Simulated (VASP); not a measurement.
These are PBEsol GGA, VASP's PBE PAW potentials (set 64) (plane waves; VASP) values and carry that method's errors.

VASP input:

File KPOINTS:
```
Automatic
0
gamma
 16 16 16
0 0 0
```

POSCAR:
```
Mn
1.0
  0.0000000000   1.7278390681   1.7278390681
  1.7278390681   0.0000000000   1.7278390681
  1.7278390681   1.7278390681   0.0000000000
Mn
1
Direct
  0.0000000000   0.0000000000   1.0000000000
```

**INCAR**
```
SYSTEM = Mn
PREC = Accurate
ENCUT = 400
EDIFF = 1E-6
NELM = 100
ALGO = Normal
LREAL = .FALSE.
LASPH = .TRUE.
ISMEAR = 1
SIGMA = 0.1
GGA = PS
LMAXMIX = 4
LWAVE = .FALSE.
LCHARG = .FALSE.
IBRION = 2
ISIF = 3
NSW = 60
EDIFFG = -0.01
```

POTCAR, in this order: Mn_pv (PBE.64 set). Program: vasp_std.

The resulting files:

File OSZICAR:
```
       N       E                     dE             d eps       ncg     rms          rms(c)
DAV:   1     0.562871585333E+02    0.56287E+02   -0.71393E+03  3030   0.141E+03
DAV:   2    -0.106231817716E+02   -0.66910E+02   -0.64480E+02  2912   0.302E+02
DAV:   3    -0.115235190930E+02   -0.90034E+00   -0.89173E+00  3058   0.434E+01
DAV:   4    -0.115296515804E+02   -0.61325E-02   -0.61323E-02  3070   0.345E+00
DAV:   5    -0.115297457195E+02   -0.94139E-04   -0.94139E-04  3110   0.423E-01    0.147E+01
DAV:   6    -0.973316350642E+01    0.17966E+01   -0.79484E+00  3046   0.534E+01    0.194E+00
DAV:   7    -0.968968358684E+01    0.43480E-01   -0.21396E-01  2976   0.818E+00    0.844E-01
DAV:   8    -0.967570321789E+01    0.13980E-01   -0.71480E-03  3068   0.128E+00    0.257E-01
DAV:   9    -0.967500097113E+01    0.70225E-03   -0.24549E-03  2950   0.957E-01    0.326E-02
DAV:  10    -0.967501283050E+01   -0.11859E-04   -0.20862E-05  3080   0.669E-02    0.101E-02
DAV:  11    -0.967501125257E+01    0.15779E-05   -0.34328E-07  1806   0.794E-03    0.729E-04
DAV:  12    -0.967501133292E+01   -0.80345E-07   -0.21481E-08  1524   0.239E-03
   1 F= -.96750113E+01 E0= -.96750865E+01  d E =-.967501E+01
       N       E                     dE             d eps       ncg     rms          rms(c)
DAV:   1    -0.968256728020E+01   -0.75560E-02   -0.93419E-02  2966   0.640E+00    0.777E-01
DAV:   2    -0.967540581964E+01    0.71615E-02   -0.32748E-02  2984   0.341E+00    0.187E-01
DAV:   3    -0.967496659836E+01    0.43922E-03   -0.13545E-03  2948   0.696E-01    0.710E-02
DAV:   4    -0.967492736169E+01    0.39237E-04   -0.86894E-05  3050   0.125E-01    0.852E-03
DAV:   5    -0.967492534936E+01    0.20123E-05   -0.12754E-06  2556   0.153E-02    0.478E-03
DAV:   6    -0.967492369024E+01    0.16591E-05   -0.96022E-08  1480   0.496E-03    0.444E-04
DAV:   7    -0.967492379390E+01   -0.10366E-06   -0.10534E-08  1474   0.143E-03
   2 F= -.96749238E+01 E0= -.96749961E+01  d E =0.875390E-04
       N       E                     dE             d eps       ncg     rms          rms(c)
DAV:   1    -0.967845362246E+01   -0.35299E-02   -0.41520E-02  2956   0.428E+00    0.517E-01
DAV:   2    -0.967530272023E+01    0.31509E-02   -0.15054E-02  2974   0.230E+00    0.130E-01
DAV:   3    -0.967507307300E+01    0.22965E-03   -0.68947E-04  2936   0.497E-01    0.464E-02
DAV:   4    -0.967504140453E+01    0.31668E-04   -0.44770E-05  3028   0.943E-02    0.472E-03
DAV:   5    -0.967504186419E+01   -0.45966E-06   -0.47605E-07  1824   0.109E-02
   3 F= -.96750419E+01 E0= -.96751162E+01  d E =-.305313E-04
```

OUTCAR:
```
------------------------ aborting loop because EDIFF is reached ----------------------------------------
  FORCE on cell =-STRESS in cart. coord.  units (eV):
  Direction    XX          YY          ZZ          XY          YZ          ZX
  --------------------------------------------------------------------------------------
  Total        0.0084797      0.0084797      0.0084797      0.0000000      0.0000000      0.0000000
  in kB        1.3191652      1.3191652      1.3191652      0.0000000      0.0000000      0.0000000
  external PRESSURE =       1.3191652 kB  Pullay stress =       0.0000000 kB
  volume of cell :       10.30
      direct lattice vectors                 reciprocal lattice vectors
     0.000000000  1.726845582  1.726845582    -0.289545287  0.289545287  0.289545287
     1.726845582 -0.000000000  1.726845582     0.289545287 -0.289545287  0.289545287
     1.726845582  1.726845582 -0.000000000     0.289545287  0.289545287 -0.289545287
 POSITION                                       TOTAL-FORCE (eV/Angst)
 -----------------------------------------------------------------------------------
      0.00000      0.00000      0.00000         0.000000      0.000000      0.000000
 -----------------------------------------------------------------------------------
    total drift:                                0.000000      0.000000     -0.000000
  FREE ENERGIE OF THE ION-ELECTRON SYSTEM (eV)
  ---------------------------------------------------
  free  energy   TOTEN  =        -9.6750418642 eV

  energy  without entropy=       -9.6752647350  energy(sigma->0) =       -9.67511615

 reached required accuracy - stopping structural energy minimisation
```
(Selected blocks of OUTCAR.)

### CONTCAR
```
Mn
   1.00000000000000
     0.0000000000000000    1.7268455817333761    1.7268455817333761
     1.7268455817333761   -0.0000000000000000    1.7268455817333761
     1.7268455817333761    1.7268455817333761   -0.0000000000000000
  Mn
     1
Direct
     0.0000000000000000    0.0000000000000000    0.0000000000000000
```

OUTCAR:
```
 val. band max:       10.9193161681   @ k =  -0.2500   0.3125   0.0625

 cond. band min:      10.9575222649   @ k =  -0.1875   0.1250   0.0000


 Fermi energy:        10.9522767757

 k-point     1 :       0.0000    0.0000    0.0000
  band No.  band energies     occupation
      1     -36.5267      2.00000
      2     -36.5267      2.00000
      3     -36.5267      2.00000
      4       2.4242      2.00000
      5       9.7245      2.00000
      6       9.7245      2.00000
      7       9.7245      2.00000
      8      11.5065     -0.00000
      9      11.5065     -0.00000
     10      32.6339      0.00000

 k-point     2 :       0.0625    0.0000    0.0000
  band No.  band energies     occupation
      1     -36.5618      2.00000
      2     -36.5312      2.00000
      3     -36.5312      2.00000
      4       2.5963      2.00000
      5       9.6489      2.00000
      6       9.7795      2.00000
      7       9.7795      2.00000
      8      11.4770     -0.00000
      9      11.4770     -0.00000
     10      32.6574      0.00000

 k-point     3 :       0.1250    0.0000    0.0000
  band No.  band energies     occupation
      1     -36.6601      2.00000
      2     -36.5436      2.00000
      3     -36.5436      2.00000
      4       3.0952      2.00000
      5       9.4524      2.00000
      6       9.9155      2.00000
      7       9.9155      2.00000
      8      11.4208     -0.00000
      9      11.4208     -0.00000
     10      32.3313      0.00000

 k-point     4 :       0.1875    0.0000    0.0000
  band No.  band energies     occupation
      1     -36.8066      2.00000
      2     -36.5623      2.00000
      3     -36.5623      2.00000
      4       3.8621      2.00000
      5       9.2216      2.00000
      6      10.0346      2.00000
      7      10.0346      2.00000
      8      11.4399     -0.00000
      9      11.4399     -0.00000
     10      30.5043      0.00000

 k-point     5 :       0.2500    0.0000    0.0000
...
```

The structure was generated: Mn was put into the fcc type (Fm-3m), which need not be its known phase. This run relaxes it. Symmetry was kept, so distortions that lower it aren't found. The start is the result of an earlier pass. The run is not spin-polarised, so no magnetic state was tried.
